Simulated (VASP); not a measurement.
Calculation: PBE GGA, VASP's PBE PAW potentials (set 64) (plane waves; VASP).

A VASP calculation is set up with these files.

**INCAR**
```
# general
SYSTEM   =  Ge(111) with 2 H
PREC     =  Normal
ENCUT    =  450
LREAL    =  Auto
LASPH    =  .True.
SYMPREC  =  1E-4

# electronic loop
EDIFF    =  1E-5
NELM     =  100
NELMIN   =  4
ALGO     =  Normal
LMAXMIX  =  4

# smearing
ISMEAR   =  0
SIGMA    =  0.05

# functional
GGA      =  PE

# ions
IBRION   =  2
NSW      =  120
ISIF     =  2
EDIFFG   =  -0.03

# output
LWAVE    =  .True.
LCHARG   =  .False.

# other
LDIPOL   =  .True.
IDIPOL   =  3
DIPOL    =  0.5 0.5 0.5
```

File KPOINTS:
```
Automatic mesh
0
Gamma
4 4 1
0 0 0
```

File POSCAR:
```
Ge(111) with 2 H
1.0
  8.1458700000   0.0000000000   0.0000000000
 -4.0729350000   7.0545300000   0.0000000000
  0.0000000000   0.0000000000  28.9679970000
Ge H
32 6
Cartesian
  0.0025631497   0.0014798351   9.0978210899
  0.0005453399   2.3518201486   9.9009409219
  0.0019132160   2.3526098927  12.3909706581
  2.0476946313   1.1822416900  13.2291320275
  2.0405426714   1.1781125042  15.7247247025
  0.0012102286   0.0006987258  16.5758816570
  4.0193746368   7.0236069115  19.0748478204
 -0.0097018371   2.3459039390  19.8124732040
 -2.0339043503   3.5287448351   9.0978210899
 -2.0359221601   5.8790851486   9.9009409219
 -2.0345542840   5.8798748927  12.3909706581
  0.0112271313   4.7095066900  13.2291320275
  0.0040751714   4.7053775042  15.7247247025
 -2.0352572714   3.5279637258  16.5758816570
  6.0558421368   3.4963419115  19.0748478204
 -2.0461693371   5.8731689390  19.8124732040
 -0.0001885276   7.0544211535   9.1141932862
  4.0764126939   2.3535131448   9.9008888693
  4.0830194926   2.3573275807  12.3917973758
  6.1156001781   1.1793379339  13.2307488299
  6.1274924677   1.1862039507  15.7238007364
  4.0967858178   0.0137702754  16.5547592016
  4.0848856963   0.0068997374  19.0768336838
  4.0388173684   2.3318074742  19.9627229654
  2.0362789724   3.5271561535   9.1141932862
  2.0399451939   5.8807781448   9.9008888693
  2.0465519926   5.8845925807  12.3917973758
  4.0791326781   4.7066029339  13.2307488299
  4.0910249677   4.7134689507  15.7238007364
  2.0603183178   3.5410352754  16.5547592016
  2.0484181963   3.5341647374  19.0768336838
  2.0023498684   5.8590724742  19.9627229654
  4.0728192602   7.0544631781   7.5264485528
  6.1092867602   3.5271981781   7.5264485528
  4.0741607494   0.0007076872   7.5424861542
  2.0376932494   3.5279726872   7.5424861542
 -2.0351825151   5.8795121833  21.3804894888
  0.0012849849   2.3522471833  21.3804894888
```

POTCAR, in this order: Ge H (PBE.64 set). Program: vasp_std.

### Question
What will the output report for the number of irreducible k-points (NKPTS), largest plane-wave count, number of space-group operations, FFT grid (NGX, NGY, NGZ)?

### Answer

The number of irreducible k-points (NKPTS) comes out as 7 and the largest plane-wave count is 36126. The number of space-group operations is 2. The FFT grid (NGX, NGY, NGZ) is 42 × 42 × 150.

The cell is a thin slab with vacuum, built from Ge (diamond).
